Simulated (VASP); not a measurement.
# LuInN2 (P-4m2) in VASP: single point with PBEsol

Aim: the single point of LuInN2 with PBEsol.

All numbers are computed with VASP 6.6.1; they aren't measurements. Logs are shortened: lines on timing, memory, paths and dates and some standing lists are left out, and cuts for length are marked.

## (1) The structure

The structure is tetragonal, space group P-4m2 (No. 115). The conventional cell has a = 3.587 Å, b = 3.587 Å, c = 4.945 Å, α = 90.00°, β = 90.00°, γ = 90.00°. Around In (site symmetry -4m2) lie 4 N at 2.18 Å. Lu (site symmetry -4m2) is surrounded by 4 N at 2.18 Å. N (site symmetry 2mm) has 2 Lu at 2.18 Å and 2 In at 2.18 Å as nearest neighbours.

The cell was built by a generator and needn't be a form met in nature.

## (2) Single point, PBEsol

Input file INCAR:

```
SYSTEM = LuInN2
  ALGO = Normal
  EDIFF = 1E-7
  ENCUT = 520
  GGA = PS
  ISIF = 2
  ISMEAR = 0
  LASPH = .True.
  LCHARG = .True.
  LELF = .True.
  LREAL = .False.
  LVHAR = .True.
  LWAVE = .False.
  NBANDS = 32
  NELM = 60
  PREC = Accurate
  SIGMA = 0.01
```

Input file KPOINTS:

```
k-points
0
Gamma
  8 8 6
  0 0 0
```

Input file POSCAR:

```
LuInN2
1.0
    3.5871443606      0.0000000000      0.0000000000
    0.0000000000      3.5871443606      0.0000000000
    0.0000000000      0.0000000000      4.9446163315
In Lu N
1 1 2
Direct
    0.0000000000      0.0000000000      0.0000000000
    0.5000000000      0.5000000000      0.5000000000
    0.0000000000      0.5000000000      0.2506528006
    0.5000000000      0.0000000000      0.7493471994
```

Potentials or basis: VASP PAW PBE potentials, release 64 (In_d, Lu, N).

Run with:

```sh
cat potpaw_PBE.64/In_d/POTCAR potpaw_PBE.64/Lu/POTCAR potpaw_PBE.64/N/POTCAR > POTCAR
mpirun -np 1 vasp_std > vasp.out
```

OUTCAR:

```text
SYSTEM = LuInN2
   EDIFF = 1E-7
   ENCUT = 520
   GGA = PS
   ISIF = 2
   ISMEAR = 0
   LASPH = .True.
   LREAL = .False.
   NELM = 60
   PREC = Accurate

 ion  position               nearest neighbor table
   1  0.000  0.000  0.000-   3 2.18   4 2.18   3 2.18   4 2.18   2 3.54   2 3.54   2 3.54   2 3.54
                             2 3.54   2 3.54   2 3.54   2 3.54
   2  0.500  0.500  0.500-   3 2.18   4 2.18   4 2.18   3 2.18   1 3.54   1 3.54   1 3.54   1 3.54
                             1 3.54   1 3.54   1 3.54   1 3.54
   3  0.000  0.500  0.251-   2 2.18   2 2.18   1 2.18   1 2.18
   4  0.500  0.000  0.749-   2 2.18   2 2.18   1 2.18   1 2.18

  LATTYP: Found a simple tetragonal cell.
 ALAT       =     3.5871443606
 C/A-ratio  =     1.3784269141

  Lattice vectors:

 A1 = (   3.5871443606,   0.0000000000,   0.0000000000)
 A2 = (   0.0000000000,   3.5871443606,   0.0000000000)
 A3 = (   0.0000000000,   0.0000000000,   4.9446163315)

Analysis of symmetry for initial positions (statically):
=====================================================================
 Subroutine PRICEL returns:
 Original cell was already a primitive cell.

 Routine SETGRP: Setting up the symmetry group for a
 simple tetragonal supercell.

 Subroutine GETGRP returns: Found  8 space group operations
 (whereof  8 operations were pure point group operations)
 out of a pool of 16 trial point group operations.

The static configuration has the point symmetry D_2d.

Analysis of symmetry for dynamics (positions and initial velocities):
=====================================================================
 Subroutine PRICEL returns:
 Original cell was already a primitive cell.

 Routine SETGRP: Setting up the symmetry group for a
 simple tetragonal supercell.

 Subroutine GETGRP returns: Found  8 space group operations
 (whereof  8 operations were pure point group operations)
 out of a pool of 16 trial point group operations.

The dynamic configuration has the point symmetry D_2d.

 Subroutine INISYM returns: Found  8 space group operations
 (whereof  8 operations are pure point group operations),
 and found     1 'primitive' translations

----------------------------------------------------------------------------------------

                                     Primitive cell

  volume of cell :      63.6254

  direct lattice vectors                    reciprocal lattice vectors
     3.587144361  0.000000000  0.000000000     0.278773280  0.000000000  0.000000000
     0.000000000  3.587144361  0.000000000     0.000000000  0.278773280  0.000000000
     0.000000000  0.000000000  4.944616331     0.000000000  0.000000000  0.202240160

  length of vectors
     3.587144361  3.587144361  4.944616331     0.278773280  0.278773280  0.202240160

  position of ions in fractional coordinates (direct lattice)
     0.000000000  0.000000000  0.000000000
     0.500000000  0.500000000  0.500000000
     0.000000000  0.500000000  0.250652801
     0.500000000  0.000000000  0.749347199

  ion indices of the primitive-cell ions
   primitive index   ion index
                 1           1
                 2           2
                 3           3
                 4           4

----------------------------------------------------------------------------------------

 KPOINTS: k-points

Automatic generation of k-mesh.
 Grid dimensions read from file:
 generate k-points for:    8    8    6

 Generating k-lattice:

  Cartesian coordinates                     Fractional coordinates (reciprocal lattice)
     0.034846660  0.000000000  0.000000000     0.125000000  0.000000000  0.000000000
     0.000000000  0.034846660  0.000000000     0.000000000  0.125000000  0.000000000
     0.000000000  0.000000000  0.033706693     0.000000000  0.000000000  0.166666667

  Length of vectors
     0.034846660  0.034846660  0.033706693

  Shift w.r.t. Gamma in fractional coordinates (k-lattice)
     0.000000000  0.000000000  0.000000000

 Subroutine IBZKPT returns following result:
 ===========================================

 Found     60 irreducible k-points:

 Following reciprocal coordinates:
            Coordinates               Weight
  0.000000  0.000000  0.000000      1.000000
  0.125000  0.000000  0.000000      4.000000
  0.250000  0.000000  0.000000      4.000000
  0.375000  0.000000  0.000000      4.000000
  0.500000  0.000000  0.000000      2.000000
  0.125000  0.125000  0.000000      4.000000
[... 16 lines left out ...]
  0.375000  0.125000  0.166667     16.000000
  0.500000  0.125000  0.166667      8.000000
 [... further k-points ...]
   k-points           NKPTS =     60   k-points in BZ     NKDIM =     60   number of bands    NBANDS=     32
   number of dos      NEDOS =    301   number of ions     NIONS =      4
   total plane-waves  NPLWV =  31360
   dimension x,y,z NGX =    28 NGY =   28 NGZ =   40
   dimension x,y,z NGXF=    56 NGYF=   56 NGZF=   80
   ions per type =               1   1   2
   NGX,Y,Z   is equivalent  to a cutoff of  12.98, 12.98, 13.45 a.u.
   NGXF,Y,Z  is equivalent  to a cutoff of  25.95, 25.95, 26.90 a.u.
 SYSTEM =  LuInN2
   PREC   = accura    normal or accurate (medium, high low for compatibility)
   ISTART =      0    job   : 0-new  1-cont  2-samecut
   ICHARG =      2    charge: 1-file 2-atom 10-const
   ISPIN  =      1    spin polarized calculation?
   LNONCOLLINEAR =      F non collinear calculations
   LSORBIT =      F    spin-orbit coupling
   LASPH  =      T    aspherical Exc in radial PAW
   ENCUT  =  520.0 eV  38.22 Ry    6.18 a.u.   6.67  6.67  9.19*2*pi/ulx,y,z
   NELM   =     60;   NELMIN=  2; NELMDL= -5     # of ELM steps
   EDIFF  = 0.1E-06   stopping-criterion for ELM
   LREAL  =      F    real-space projection
   EDIFFG = 0.1E-05   stopping-criterion for IOM
   NSW    =      0    number of steps for IOM
   IBRION =     -1    ionic relax: 0-MD 1-quasi-New 2-CG
   NFREE  =      0    steps in history (QN), initial steepest desc. (CG)
   ISIF   =      2    stress and relaxation
   ISYM   =      2    0-nonsym 1-usesym 2-fastsym
   POTIM  = 0.5000    time-step for ionic-motion
   TEBEG  =    0.0;   TEEND  =   0.0 temperature during run
   PSTRESS=    0.0 pullay stress
   NELECT =      48.0000    total number of electrons
   NUPDOWN=      -1.0000    fix difference up-down
   EMIN   =  10.00;   EMAX   =-10.00  energy-range for DOS
   EFERMI =   0.00;   METHOD = LEGACY
   ISMEAR =     0;   SIGMA  =   0.01  broadening in eV -4-tet -1-fermi 0-gaus
   EFERMI_NEDOS =   21; number of points for ismear=-14 and -15
   IALGO  =     38    algorithm
   IMIX   =      4    mixing-type and parameters
     AMIX     =   0.40;   BMIX     =  1.00
     AMIX_MAG =   1.60;   BMIX_MAG =  1.00
  volume/ion in A,a.u.               =      15.91       107.34
  Fermi-wavevector in a.u.,A,eV,Ry     =   1.490316  2.816290 30.219123  2.221043
  Thomas-Fermi vector in A             =   2.603114
   LORBIT       =      0    0 simple, 1 ext, 2 COOP (PROOUT), +10 PAW based schemes
   GGA     = PS    functional components
   LHFCALC =     F    Hartree Fock is set to
   AEXX    =    0.0000 exact exchange contribution
   IVDW    =     0    specifies the selected vdW correction
   LEPSILON=     F    determine dielectric tensor
   LRPA    =     F    only Hartree local field effects (RPA)
 non-spin polarized calculation
 Gauss-broadening in eV      SIGMA  =   0.01
  energy-cutoff  :      520.00
  volume of cell :       63.63
 maximum number of plane-waves:      1737
 NGX is ok and might be reduce to    28
   NGX = 13   NGY = 13   NGZ = 19

 number of electron      48.0000002 magnetization

 Free energy of the ion-electron system (eV)
  ---------------------------------------------------
  ext. energy  EPLUGINS =         0.00000000
  ---------------------------------------------------
  free energy    TOTEN  =       -28.23512653 eV

  energy without entropy =      -28.23512653  energy(sigma->0) =      -28.23512653

 E-fermi :   3.8362     XC(G=0): -11.1337

 val. band max:        3.7576382653   @ k =   0.0000   0.0000   0.5000
 cond. band min:       4.4398324886   @ k =   0.0000   0.0000   0.0000
 fundamental gap:      0.6821942233
 Fermi energy:         3.8361942013

 k-point     1 :       0.0000    0.0000    0.0000
  band No.  band energies     occupation
      1     -49.9070      2.00000
      2     -20.8014      2.00000
      3     -20.6423      2.00000
      4     -20.6423      2.00000
      5     -10.1777      2.00000
      6      -9.8006      2.00000
[... 24 lines left out ...]
     31      13.0257      0.00000
     32      14.2066      0.00000

 k-point     2 :       0.1250    0.0000    0.0000
  band No.  band energies     occupation
      1     -49.9059      2.00000
      2     -20.7986      2.00000
      3     -20.6858      2.00000
      4     -20.6393      2.00000
      5     -10.1594      2.00000
      6      -9.8411      2.00000
[... 24 lines left out ...]
     31      12.7805      0.00000
     32      13.8747      0.00000

 k-point     3 :       0.2500    0.0000    0.0000
  band No.  band energies     occupation
      1     -49.9033      2.00000
      2     -20.8264      2.00000
      3     -20.7534      2.00000
      4     -20.6323      2.00000
      5     -10.1293      2.00000
      6      -9.9087      2.00000
[... 24 lines left out ...]
     31      12.6463      0.00000
     32      13.2589      0.00000

 k-point     4 :       0.3750    0.0000    0.0000
  band No.  band energies     occupation
      1     -49.9006      2.00000
      2     -20.9203      2.00000
      3     -20.7515      2.00000
      4     -20.6252      2.00000
      5     -10.1335      2.00000
      6      -9.9340      2.00000
[... 24 lines left out ...]
     31      12.0682      0.00000
     32      13.2590      0.00000

 k-point     5 :       0.5000    0.0000    0.0000
  band No.  band energies     occupation
      1     -49.8995      2.00000
      2     -20.9624      2.00000
      3     -20.7467      2.00000
      4     -20.6222      2.00000
      5     -10.1467      2.00000
      6      -9.9321      2.00000
[... 584 lines left out ...]
     31      13.0944      0.00000
     32      13.3313      0.00000

 k-point    22 :       0.2500    0.1250    0.1667
  band No.  band energies     occupation
      1     -49.9022      2.00000
      2     -20.8227      2.00000
      3     -20.7540      2.00000
      4     -20.6729      2.00000
      5     -10.1614      2.00000
      6      -9.8689      2.00000
[... 24 lines left out ...]
     31      12.8762      0.00000
     32      13.4269      0.00000

 k-point    23 :       0.3750    0.1250    0.1667
  band No.  band energies     occupation
      1     -49.8995      2.00000
      2     -20.9155      2.00000
      3     -20.7523      2.00000
      4     -20.6650      2.00000
      5     -10.1454      2.00000
      6      -9.9300      2.00000
[... 24 lines left out ...]
     31      12.5493      0.00000
     32      13.1994      0.00000

 k-point    24 :       0.5000    0.1250    0.1667
  band No.  band energies     occupation
      1     -49.8984      2.00000
      2     -20.9572      2.00000
      3     -20.7474      2.00000
      4     -20.6617      2.00000
      5     -10.1497      2.00000
      6      -9.9429      2.00000
[... 24 lines left out ...]
     31      12.4008      0.00000
     32      12.8575      0.00000

 [... further k-points ...]
[... 5 lines left out ...]
  --------------------------------------------------------------------------------------
  -------------------------------------------------------------------------------------
  Total        0.2269287      0.2269287      0.2131225      0.0000000      0.0000000      0.0000000
  in kB        5.7143871      5.7143871      5.3667271      0.0000000      0.0000000      0.0000000
  external PRESSURE =       5.5985005 kB  Pullay stress =       0.0000000 kB

 VOLUME and BASIS-vectors are now :
 -----------------------------------------------------------------------------
  energy-cutoff  :      520.00
  volume of cell :       63.63
      direct lattice vectors                 reciprocal lattice vectors
     3.587144361  0.000000000  0.000000000     0.278773280  0.000000000  0.000000000
     0.000000000  3.587144361  0.000000000     0.000000000  0.278773280  0.000000000
     0.000000000  0.000000000  4.944616331     0.000000000  0.000000000  0.202240160

 POSITION                                       TOTAL-FORCE (eV/Angst)
 -----------------------------------------------------------------------------------
      0.00000      0.00000      0.00000        -0.000000      0.000000      0.000000
      1.79357      1.79357      2.47231        -0.000000     -0.000000      0.000000
      0.00000      1.79357      1.23938         0.000000      0.000000     -0.043319
      1.79357      0.00000      3.70523        -0.000000      0.000000      0.043319
 -----------------------------------------------------------------------------------
    total drift:                                0.000000      0.000000      0.000000

  FREE ENERGIE OF THE ION-ELECTRON SYSTEM (eV)
  ---------------------------------------------------
  free  energy   TOTEN  =       -28.2351265256 eV

  energy  without entropy=      -28.2351265256  energy(sigma->0) =      -28.23512653
```

Wall time 2.4 min (1 thread of Intel Xeon Platinum 8375C at 2.90GHz (Ice Lake), shared host); peak memory 0.27 GiB.

What came out:

| Quantity | Value |
| --- | --- |
| Free energy | -28.2351 eV |
| Pressure | 0.6 GPa |
| Largest force | 0.043 eV/Å |
| Band gap on the k mesh | 0.68 eV, indirect (least direct gap 1.53 eV) |

Forces on the atoms (eV/Å):
```
In   0.000  0.000  0.000
Lu   0.000  0.000  0.000
N    0.000  0.000 -0.043
N    0.000  0.000  0.043
```

Caveat: the PAW data sets were made with another functional, which shifts forces and pressure a little; spin-orbit coupling is left out, which moves the levels of the heavy elements. A k mesh can miss the band edges.
